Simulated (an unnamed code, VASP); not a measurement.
## Cross-check of GaP between VASP and the unnamed code

Aim: how closely do two programs agree when they are given the same cell, functional and k mesh? The structure shown is the end of the unnamed-code relaxation below.

Main program and level: unnamed code; plane waves, with VASP 6.6.1 beside it; PBEsol.

**1. Starting point**

The structure is tetragonal, space group I-4m2 (No. 119). Conventional cell: a = 3.835 Å, b = 3.835 Å, c = 5.493 Å, α = 90.00°, β = 90.00°, γ = 90.00°. Nearest to Ga lie 4 P at 2.36 Å. P has 4 Ga at 2.36 Å nearest. Farther neighbours are not listed.

**2. The unnamed code: relaxation, PBEsol**

The unnamed code runs on its PAW soft_1 files.

This run makes the geometry at which the two programs are then compared.

The input, input.yaml:

```yaml
crystal:
  lattice:
    - [3.8362842525, 0.0, 0.0]
    - [0.0, 3.8362842525, 0.0]
    - [0.0, 0.0, 5.49331223]
  atoms:
    - { symbol: Ga, position: [0.0, 0.0, 0.0] }
    - { symbol: Ga, position: [0.5, 0.5, 0.5] }
    - { symbol: P, position: [0.5, 0.0, 0.75] }
    - { symbol: P, position: [0.0, 0.5, 0.25] }
kpoints:
  mp_grid: { grid: [7, 7, 5] }
scf:
  occupations: { method: fermi_dirac, width: 0.02 }
hamiltonian:
  xc: pbesol
  pseudopotentials: { kind: paw, paw: { folder: soft_1 }, xc_functional: pbe }
basis:
  ecutwfc: 600
output:
  forces: true
  stress: true
relax:
  f_tol: 0.005
  max_steps: 70
  cell: { stress_tol: 0.02, p_target: 0, fix: [c, alpha, beta, gamma] }
```

Command:

```
$ dft run input.yaml --threads 4 --pin off --max-ram 10240MiB --backend cpu --events-out ev --progress --plain --runs-dir out
```

Numbers of over 12 decimals in the logs are rounded to 6 here.

Log:

```text
Engine: dft, aarch64-unknown-linux-gnu
Pseudopotentials: kind: paw
Pseudopotential: Ga, paw, valence charge 13, recommended cutoff 420 eV (normal), soft_1/Ga.paw
Pseudopotential: P, paw, valence charge 5, recommended cutoff 420 eV (normal), soft_1/P.paw
Functional definition: PBEsol
  exchange = pbesol_x
  correlation = pbesol_c
Crystal: 4 atoms, lattice volume = 80.845 Å³
Basis set: ecut = 600 eV, 2725 PW (Γ), exchange–correlation on 64×64×90 points (8 copies of the dense FFT grid, shifted against one another)
Bands: 22, of which v1, the nominal top of the filled ones, is band 18 counted from 1 (17 counted from 0)
Symmetry: 16 space group operations
Space group: I-4m2 (ITA 119), of the structure as read, at distance tolerance 4.3e-5 Å
k-points: 30 of 245 (time reversal used)
Non-local potential: Ga, projectors of the file, l = 0: 2, l = 1: 2, l = 2: 3, l = 3: 1
Non-local potential: P, projectors of the file, l = 0: 2, l = 1: 2, l = 2: 1
PAW form: soft (Blöchl's): semilocal exchange-correlation on the pseudo side does not see the compensation charge
PAW frozen core: Ga, regenerated for the run's functional, and the local potential with it (the file was generated under x = pbe(κ = 0.804, μ = 0.219515), c = pbe(β = 0.066725))
PAW frozen core: P, regenerated for the run's functional, and the local potential with it (the file was generated under x = pbe(κ = 0.804, μ = 0.219515), c = pbe(β = 0.066725))
PAW one-centre angular grid: Ga, 590 points (default); XC on 64 Gauss nodes
PAW one-centre angular grid: P, 110 points (default); XC on 64 Gauss nodes
Initial density: superposition of atomic densities (chi_scale 0.1, normalization cell, long waves kept (reshape's long-wave potential 0.00 eV rms))
Initial wavefunctions: pseudopotential atomic-orbital guess
Functional: x = pbesol(κ = 0.804, μ = 0.123457), c = pbesol(β = 0.046)
SCF iter   1: F=—  HF=-8968.430051 eV  |F-HF|=—  |Δ(HF+E_count)|=         —  Δρ=4.49e-2  dr2=1.25e0  ethr=3.10e-3  ⟨swp⟩=7.3  Hψ=3561  notcnv=0
preconditioner: auto → Resta (q_TF=auto, 2.384 Å⁻¹)  ε∞=4.3  [insulator: Δε(μ)=1.780 eV  Ē_g=13.712 eV  σ=0.020 eV  W_gap=1.00  n_scr=20 (ndim 8)  ℏωp=24.8 eV  f_vac=0.000  D(μ)=0.00/eV (n_scr^D=0)  ε∞_Penn≈4.3]
SCF iter   2: F=—  HF=-8968.191730 eV  |F-HF|=—  |Δ(HF+E_count)|=   2.38e-1  Δρ=2.59e-2  dr2=3.73e-1  ethr=3.10e-3  ⟨swp⟩=2.0  Hψ=1020  notcnv=0
SCF iter   3: F=—  HF=-8968.137858 eV  |F-HF|=—  |Δ(HF+E_count)|=   5.39e-2  Δρ=5.25e-3  dr2=2.11e-2  ethr=1.03e-3  ⟨swp⟩=2.0  Hψ=1314  notcnv=0
SCF iter   4: F=—  HF=-8968.117604 eV  |F-HF|=—  |Δ(HF+E_count)|=   2.03e-2  Δρ=1.93e-3  dr2=4.72e-3  ethr=5.87e-5  ⟨swp⟩=3.0  Hψ=1415  notcnv=0
SCF iter   5: F=—  HF=-8968.117863 eV  |F-HF|=—  |Δ(HF+E_count)|=   2.59e-4  Δρ=8.53e-4  dr2=6.17e-4  ethr=1.31e-5  ⟨swp⟩=2.0  Hψ=1303  notcnv=0
SCF iter   6: F=—  HF=-8968.118418 eV  |F-HF|=—  |Δ(HF+E_count)|=   5.55e-4  Δρ=1.01e-4  dr2=9.10e-6  ethr=1.71e-6  ⟨swp⟩=3.0  Hψ=1311  notcnv=0
SCF iter   7: F=—  HF=-8968.118431 eV  |F-HF|=—  |Δ(HF+E_count)|=   1.31e-5  Δρ=2.62e-5  dr2=2.45e-7  ethr=2.53e-8  ⟨swp⟩=3.0  Hψ=1373  notcnv=0
SCF iter   8: F=-8968.118432 eV  HF=-8968.118432 eV  |F-HF|=2.22e-8  |Δ(HF+E_count)|=   8.24e-7  Δρ=3.71e-6  dr2=1.15e-8  ethr=2.78e-10  ⟨swp⟩=5.0  Hψ=2579  notcnv=0
SCF 1 converged in 8 iterations: F = -8968.118432 eV  dr2 = 1.15e-8
  greatest PAW one-centre occupation: 0.994 electrons in one spin orbital (limit 2), on the Ga atom at site 1 (counted from 0), in its partial waves of l = 2
relax step   1: F+E_penalty+E_count = -8968.11843223 eV  Δ(F+E_penalty+E_count) = +0.000e0 eV  max|allowed force component| = 5.291e-17 eV/Å  Δτ_max = 0.0000 Å  P = -0.415 GPa  Ω = 80.845 Å³  fix = [c, alpha, beta, gamma]  reactions: c -1.096 GPa  (8 SCF iters, dr2 threshold 1.00e-7 eV, accepted)
[...]
relax step   2: F+E_penalty+E_count = -8968.11844662 eV  Δ(F+E_penalty+E_count) = -1.439e-5 eV  max|allowed force component| = 9.443e-17 eV/Å  Δτ_max = 0.0000 Å  P = -0.366 GPa  Ω = 80.798 Å³  energy of the carried Pulay correction = +4.956e-7 eV  fix = [c, alpha, beta, gamma]  reactions: c -1.063 GPa  (4 SCF iters, dr2 threshold 1.40e-8 eV, accepted)
[...]
relax step   3: F+E_penalty+E_count = -8968.11844635 eV  Δ(F+E_penalty+E_count) = +2.723e-7 eV  max|allowed force component| = 1.303e-16 eV/Å  Δτ_max = 0.0000 Å  P = -0.366 GPa  Ω = 80.798 Å³  fix = [c, alpha, beta, gamma]  reactions: c -1.063 GPa  stress off target by 1.81e-2 GPa on what of the cell is left free  SCF on the basis re-selected at this cell (its energy is not comparable with the rows above)  (6 SCF iters)
basis re-selected at this cell: Δ(F+E_penalty+E_count) = +2.723e-7 eV, ΔP = -0.000 GPa vs the last step (what re-selecting the basis moved, of the pressure what is left beyond the Pulay correction that the steps carried, after the strain that the cell walked since its last selection, with what the two solves' SCF thresholds leave and, on support functions, any second-order correction that the steps lacked; it is no m [...]
SCF converged after 6 iterations
Free energy (F): -8968.118446 eV
Harris-Foulkes:  -8968.118446 eV  (|F-HF|=1.82e-12)
Internal energy: -8968.118446 eV  (E = F + TS)
E sigma→0 (E₀):  -8968.118446 eV
Fermi energy:    7.725129 eV
--- Per-component energies (eV) ---
  E_band       = -120.376219
  E_kinetic    = 361.204456
  E_local      = -3351.030367  (includes V_loc(G=0)·N_el)
  E_nonlocal   = -117.915730
  E_hartree    = 2026.949939
  E_xc         = -270.176273
  E_vxc        = -234.520766  (∫ρ·V_xc dr)
  E_paw        = -4991.860677  (= ΣΔE_a)
  E_vpaw       = -832.013708  (= ΣTr[D̂ρ^β])
  E_aug_tail   = -0.000030  (compensation charges beyond the density's cutoff)
  E_ewald      = -2627.107915
  E_core_change = 1.818150  (= ΣΔE_core)
  E_smearing   = -0.000000  (= −TS)
  E_closure    = 0.000000  (closes the sum)
  Σ components = -8968.118446   (vs F -8968.118446, Δ=0.00e0)
--- Forces (eV/Å), atoms counted from 1 ---
  atom   1  Ga    -0.00000000    -0.00000000     0.00000000
  atom   2  Ga    -0.00000000    -0.00000000     0.00000000
  atom   3  P     -0.00000000    -0.00000000     0.00000000
  atom   4  P     -0.00000000    -0.00000000     0.00000000
  max |Σ_I F_I| component: 5.06e-16 eV/Å
--- Stress (GPa, compression-positive) ---
       -0.018116      -0.000000       0.000000
       -0.000000      -0.018116       0.000000
        0.000000       0.000000      -1.062749
  P = ⅓ Tr σ = -0.3663 GPa (-3.663 kbar)
--- Relaxed structure (2 steps of the walk, 2 accepted, 1 SCFs on fresh bases) ---
  F+E_penalty+E_count = -8968.11844635 eV   max|allowed force component| = 1.303e-16 eV/Å   (the final SCF, on the basis selected at the relaxed cell)
  cell:  # Å, volume = 80.7977 Å³
    - [3.835149, 0.0, 0]
    - [0.0, 3.835149, 0.0]
    - [0, 0.0, 5.49331223]
  atoms:
    - { symbol: Ga, position: [0, 0, 0] }
    - { symbol: Ga, position: [0.5, 0.5, 0.5] }
    - { symbol: P, position: [0.5, 0, 0.75] }
    - { symbol: P, position: [0, 0.5, 0.25] }
```

Together with a second run for the bands (not shown), it took 12 s on 4 threads of Arm Neoverse V1, shared host.

**3. VASP: single point, PBEsol, pair 1**

The same cell, functional, mesh and smearing now go to VASP, with its own data sets.

Lines of VASP's logs that name or quote its potential files are left out.

The input, INCAR:

```
SYSTEM = GaP
PREC = Accurate
ENCUT = 500
EDIFF = 1E-06
NELM = 120
ISMEAR = -1
SIGMA = 0.02
LREAL = .FALSE.
ALGO = Normal
GGA = PS
NBANDS = 24
LORBIT = 11
LWAVE = .FALSE.
LCHARG = .FALSE.
ISIF = 2
LASPH = .TRUE.
GGA_COMPAT = .FALSE.
EFERMI = MIDGAP
KPAR = 2
```

The input, POSCAR:

```
GaP
1.0
    3.8351494127      0.0000000000      0.0000000000
    0.0000000000      3.8351494127      0.0000000000
    0.0000000000      0.0000000000      5.4933122300
Ga P
2 2
Direct
    0.0000000000      0.0000000000      0.0000000000
    0.5000000000      0.5000000000      0.5000000000
    0.5000000000      0.0000000000      0.7500000000
    0.0000000000      0.5000000000      0.2500000000
```

The input, KPOINTS:

```
Automatic mesh
0
Gamma
7 7 5
0 0 0
```

The projector-augmented-wave data sets are Ga_d and P (PBE family, release 64).

Command:

```
$ mpirun -np 2 vasp_std
```

Log:

```text
[banner, memory and clock lines left out]
running    2 mpi-ranks, on    1 nodes
 distrk:  each k-point on    1 cores,    2 groups
 distr:  one band on    1 cores,    1 groups

 POSCAR found type information on POSCAR GaP
 POSCAR found :  2 types and       4 ions
|                                                                             |
|               ----> ADVICE to this user running VASP <----                  |
|                                                                             |
|     You enforced a specific xc type in the INCAR file but a different       |
|     [... a line on the potential file left out ...]
|     I HOPE YOU KNOW WHAT YOU ARE DOING!                                     |
|                                                                             |

 LDA part: xc-table for (Slater+PW92), standard interpolation
 POSCAR, INCAR and KPOINTS ok, starting setup
 FFT: planning ... GRIDC
 FFT: planning ... GRID_SOFT
 FFT: planning ... GRID
 WAVECAR not read
 entering main loop
       N       E                     dE             d eps       ncg     rms          rms(c)
DAV:   1     0.226724286130E+03    0.22672E+03   -0.17399E+04  1456   0.216E+03
DAV:   2     0.295751151155E+01   -0.22377E+03   -0.21798E+03  1608   0.445E+02
DAV:   3    -0.197870427277E+02   -0.22745E+02   -0.22633E+02  1752   0.117E+02
DAV:   4    -0.203950194929E+02   -0.60798E+00   -0.60753E+00  1856   0.209E+01
DAV:   5    -0.204100459167E+02   -0.15026E-01   -0.15025E-01  1848   0.291E+00    0.587E+00
DAV:   6    -0.199160274511E+02    0.49402E+00   -0.92091E-01  2128   0.151E+01    0.351E+00
DAV:   7    -0.198441314065E+02    0.71896E-01   -0.36076E-01  1768   0.359E+00    0.135E+00
DAV:   8    -0.198403751250E+02    0.37563E-02   -0.64695E-02  1848   0.342E+00    0.212E-01
DAV:   9    -0.198398540200E+02    0.52111E-03   -0.91931E-03  1912   0.180E+00    0.630E-02
DAV:  10    -0.198398792999E+02   -0.25280E-04   -0.11099E-03  1984   0.377E-01    0.290E-02
DAV:  11    -0.198399448117E+02   -0.65512E-04   -0.20522E-04  1992   0.122E-01    0.250E-02
DAV:  12    -0.198399411038E+02    0.37079E-05   -0.20954E-05  1728   0.438E-02    0.215E-02
DAV:  13    -0.198399415520E+02   -0.44824E-06   -0.44480E-07  1200   0.570E-03
   1 F= -.19839942E+02 E0= -.19839942E+02  d E =-.214594E-16
```

Parts of OUTCAR (step 3):

```text
ion  position               nearest neighbor table
   1  0.000  0.000  0.000-   3 2.36   4 2.36   4 2.36   3 2.36
   2  0.500  0.500  0.500-   3 2.36   4 2.36   3 2.36   4 2.36
   3  0.500  0.000  0.750-   1 2.36   2 2.36   2 2.36   1 2.36
   4  0.000  0.500  0.250-   1 2.36   2 2.36   1 2.36   2 2.36

  LATTYP: Found a simple tetragonal cell.
 ALAT       =     3.8351494127
 C/A-ratio  =     1.4323593787

 Subroutine GETGRP returns: Found  8 space group operations
 (whereof  8 operations were pure point group operations)

The static configuration has the point symmetry D_2d.

 Found     30 irreducible k-points:

   k-points           NKPTS =     30   k-points in BZ     NKDIM =     30   number of bands    NBANDS=     24

   dimension x,y,z NGX =    28 NGY =   28 NGZ =   40
   dimension x,y,z NGXF=    56 NGYF=   56 NGZF=   80

   ENCUT  =  500.0 eV  36.75 Ry    6.06 a.u.   6.99  6.99 10.02*2*pi/ulx,y,z

   NELECT =      36.0000    total number of electrons

 k-points in reciprocal lattice and weights: Automatic mesh
   0.00000000  0.00000000  0.00000000       0.004
   0.14285714  0.00000000  0.00000000       0.016
   0.28571429  0.00000000  0.00000000       0.016
   0.42857143  0.00000000  0.00000000       0.016
   0.14285714  0.14285714  0.00000000       0.016
   0.28571429  0.14285714  0.00000000       0.033
   0.42857143  0.14285714  0.00000000       0.033
   0.28571429  0.28571429  0.00000000       0.016
   0.42857143  0.28571429  0.00000000       0.033
[...]
0.42857143  0.28571429  0.40000000       0.065
   0.42857143  0.42857143  0.40000000       0.033

 average (electrostatic) potential at core
       1 -65.1770       2 -65.1770       3 -83.3838       4 -83.3838

 E-fermi :   5.3139

 k-point     1 :       0.0000    0.0000    0.0000
  band No.  band energies     occupation
    ...
     14       1.9280      2.00000
     15       1.9280      2.00000
     16       4.5381      2.00000
     17       4.6122      2.00000
     18       4.6122      2.00000
     19       6.1612      0.00000
     20       6.3540      0.00000
     21       6.3841      0.00000
     22       8.4074      0.00000
     23       8.4074      0.00000
    ...

 k-point     2 :       0.1429    0.0000    0.0000
  band No.  band energies     occupation
    ...
     14       1.2018      2.00000
     15       2.0741      2.00000
     16       3.2105      2.00000
     17       4.0266      2.00000
     18       4.5368      2.00000
     19       6.4174      0.00000
     20       7.1553      0.00000
     21       7.5922      0.00000
     22       8.4573      0.00000
     23       8.5766      0.00000
    ...

 k-point     3 :       0.2857    0.0000    0.0000
  band No.  band energies     occupation
    ...
     14       0.4762      2.00000
     15       1.3361      2.00000
     16       2.4888      2.00000
     17       2.8476      2.00000
     18       4.2633      2.00000
     19       6.8683      0.00000
     20       7.6856      0.00000
     21       8.9134      0.00000
     22       9.0737      0.00000
     23      10.0000      0.00000
    ...

  Total       -0.1625894     -0.1625894     -0.6920693      0.0000000      0.0000000      0.0000000
  in kB       -3.2240668     -3.2240668    -13.7233865      0.0000000      0.0000000      0.0000000
  external PRESSURE =      -6.7238400 kB  Pullay stress =       0.0000000 kB

  energy-cutoff  :      500.00
  volume of cell :       80.80
      direct lattice vectors                 reciprocal lattice vectors
     3.835149413  0.000000000  0.000000000     0.260746034  0.000000000  0.000000000
     0.000000000  3.835149413  0.000000000     0.000000000  0.260746034  0.000000000
     0.000000000  0.000000000  5.493312230     0.000000000  0.000000000  0.182039534

 POSITION                                       TOTAL-FORCE (eV/Angst)
 -----------------------------------------------------------------------------------
      0.00000      0.00000      0.00000         0.000000     -0.000000      0.000000
      1.91757      1.91757      2.74666        -0.000000      0.000000     -0.000000
      1.91757      0.00000      4.11998         0.000000     -0.000000      0.000000
      0.00000      1.91757      1.37333         0.000000     -0.000000      0.000000
 -----------------------------------------------------------------------------------
    total drift:                                0.000000      0.000000      0.000000

  FREE ENERGIE OF THE ION-ELECTRON SYSTEM (eV)
  ---------------------------------------------------
  free  energy   TOTEN  =       -19.8399415520 eV

  energy  without entropy=      -19.8399415520  energy(sigma->0) =      -19.83994155

 total charge
# of ion       s       p       d       tot
------------------------------------------
    1        0.864   0.855  10.012  11.732
    2        0.864   0.855  10.012  11.732
    3        1.018   1.509   0.000   2.527
    4        1.018   1.509   0.000   2.527
--------------------------------------------------
tot          3.764   4.729  20.025  28.518

[... 3 further parts left out ...]
```

The run ends at a pressure of -0.67 GPa.

**4. Differences**

Known differences besides the potentials themselves: the cutoff is 600 eV in the unnamed code and 500 eV in VASP; the unnamed code makes its cores anew for this functional, VASP keeps those of its PBE data sets; the unnamed code's pressure holds a Pulay correction, VASP's none. Total energies have different zeros and are not compared.

The two programs side by side:

```csv
quantity,unnamed code,VASP,difference
pressure (GPa),-0.37,-0.67,+0.31
gap on the k mesh (eV),1.401,1.403,-0.003
```

A gap on the mesh is an upper bound, since the band edges may lie between its points.

**5. The unnamed code: relaxation, PBEsol**

This run makes the geometry at which the two programs are then compared. The cell compared in this pair holds 79.87 Å³, against 80.80 Å³ for the pair before.

The structure compared here is the end of the unnamed-code relaxation.

Edit input.yaml of step 2 so:

```diff
@@ -2,5 +2,5 @@
   lattice:
-    - [3.8362842525, 0.0, 0.0]
-    - [0.0, 3.8362842525, 0.0]
-    - [0.0, 0.0, 5.49331223]
+    - [3.865128495, 0.0, 0.0]
+    - [0.0, 3.865128495, 0.0]
+    - [0.0, 0.0, 5.33014454]
   atoms:
```

Command:

```
$ dft run input.yaml --threads 4 --pin off --max-ram 10240MiB --backend cpu --events-out ev --progress --plain --runs-dir out
```

Log:

```text
[...]
Crystal: 4 atoms, lattice volume = 79.628 Å³
Basis set: ecut = 600 eV, 2653 PW (Γ), exchange–correlation on 64×64×90 points (8 copies of the dense FFT grid, shifted against one another)
Bands: 22, of which v1, the nominal top of the filled ones, is band 18 counted from 1 (17 counted from 0)
Symmetry: 16 space group operations
[...]
k-points: 30 of 245 (time reversal used)
[...]
0.000000      -0.000000       1.823950
  P = ⅓ Tr σ = 0.6084 GPa (6.084 kbar)
--- Relaxed structure (3 steps of the walk, 3 accepted, 1 SCFs on fresh bases) ---
[...]
cell:  # Å, volume = 79.8698 Å³
    - [3.870987, 0, 0]
    - [0, 3.870987, 0]
    - [0, 0, 5.33014454]
  atoms:
    - { symbol: Ga, position: [0, 0, 0] }
    - { symbol: Ga, position: [0.5, 0.5, 0.500000] }
    - { symbol: P, position: [0.5, 0, 0.750000] }
    - { symbol: P, position: [0, 0.5, 0.250000] }
[key lines of the parts left out:]
SCF converged after 6 iterations
Free energy (F): -8968.112170 eV
Fermi energy:    7.844364 eV
```

Together with a second run for the bands (not shown), it took 13 s on 4 threads of Arm Neoverse V1, shared host.

For the gap on the k-mesh, step 4 gave 1.40; this run, with cell volume -1.1 %, gives 1.20.

**6. VASP: single point, PBEsol, pair 2**

The same cell, functional, mesh and smearing now go to VASP, with its own data sets.

INCAR is that of step 3.

The input, POSCAR:

```
GaP
1.0
    3.8709873542      0.0000000000      0.0000000000
    0.0000000000      3.8709873542      0.0000000000
    0.0000000000      0.0000000000      5.3301445400
Ga P
2 2
Direct
    0.0000000000      0.0000000000      0.0000000000
    0.5000000000      0.5000000000      0.5000000000
    0.5000000000      0.0000000000      0.7500000000
    0.0000000000      0.5000000000      0.2500000000
```

KPOINTS is that of step 3.

Command:

```
$ mpirun -np 2 vasp_std
```

Log:

```text
[banner, memory and clock lines left out]
running    2 mpi-ranks, on    1 nodes
[...]
[... a notice as in an earlier step ...]

 LDA part: xc-table for (Slater+PW92), standard interpolation
 POSCAR, INCAR and KPOINTS ok, starting setup
[...]
entering main loop
       N       E                     dE             d eps       ncg     rms          rms(c)
DAV:   1     0.226316920375E+03    0.22632E+03   -0.17438E+04  1480   0.215E+03
DAV:   2     0.385303058199E+01   -0.22246E+03   -0.21594E+03  1600   0.445E+02
DAV:   3    -0.197151144460E+02   -0.23568E+02   -0.23414E+02  1808   0.118E+02
DAV:   4    -0.203963899119E+02   -0.68128E+00   -0.68076E+00  1776   0.220E+01
[...]
DAV:  13    -0.198339990991E+02   -0.11250E-05   -0.12702E-06  1208   0.127E-02    0.434E-02
DAV:  14    -0.198339943430E+02    0.47561E-05   -0.26088E-05  1456   0.348E-02    0.952E-03
DAV:  15    -0.198339944348E+02   -0.91846E-07   -0.22641E-06  1248   0.103E-02
   1 F= -.19833994E+02 E0= -.19833994E+02  d E =-.131774E-14
```

Hardware: 2 MPI ranks of Intel Xeon Platinum 8488C (Sapphire Rapids), shared host.

(Continued in part 2 of 2.)

[Lines on the potential files, build, host, timing and source positions are cut from VASP's logs without a mark.]

[Logs are printed without paths, hosts, clocks, repeated set-up lines and the standing remarks that a program may print on its own settings, such as how far it seeks lower states.]

[Hosts, paths, dates, database ids (printed as entryN), source tags and the programs' standing remarks are cut or masked in the printed files.]

[VASP runs that did not converge can be left out without a line of their own.]
